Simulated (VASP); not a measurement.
```yaml
crystal:
  lattice:
    - [1.98578, 1.14649, 6.60479]
    - [-1.98578, 1.14649, 6.60479]
    - [0.00000, -2.29298, 6.60479]
  atoms:
    - { symbol: Na, position: [0.00000, 0.00000, 0.00000] }
    - { symbol: Y, position: [0.50000, 0.50000, 0.50000] }
    - { symbol: S, position: [0.24299, 0.24299, 0.24299] }
    - { symbol: S, position: [0.75701, 0.75701, 0.75701] }
```

The numbers are results of r2SCAN meta-GGA, VASP's PBE PAW potentials (set 64) (plane waves; VASP 6.6.1), not measurements. Run with 400 eV cut-off, 7×7×7 Γ-centred mesh, tetrahedra with Blöchl corrections, potentials Na_pv Y_sv S.

Q: Tabulate the total density of states (states/eV per cell) against energy (eV; zero at the valence-band maximum or, without a gap, the Fermi level).

A: 
(E (eV), DOS (states/eV)): (-9.99, 0.00); (-9.53, 0.00); (-9.18, 0.00); (-8.72, 0.00); (-8.38, 0.00); (-7.92, 0.00); (-7.46, 0.00); (-7.11, 0.00); (-6.65, 0.00); (-6.31, 0.00); (-5.85, 0.00); (-5.50, 0.00); (-5.04, 0.00); (-4.58, 0.00); (-4.23, 0.00); (-3.77, 0.00); (-3.43, 0.00); (-2.97, 2.00); (-2.51, 1.95); (-2.16, 3.14); (-1.70, 3.91); (-1.36, 4.61); (-0.90, 5.01); (-0.44, 2.69); (-0.09, 0.66); (0.37, 0.00); (0.71, 0.00); (1.17, 0.00); (1.63, 0.00); (1.98, 0.00); (2.44, 0.00); (2.79, 0.07); (3.25, 1.22); (3.59, 2.16); (4.05, 0.82); (4.51, 2.13); (4.86, 2.33); (5.32, 2.28); (5.66, 5.76); (6.12, 2.53)
Within 2 eV below the valence-band maximum the largest weight inside VASP's projection spheres is S p.

The structure comes from a computed database's NaYS2 entry (R-3m); how it stands against other phases isn't given here. It was relaxed first.
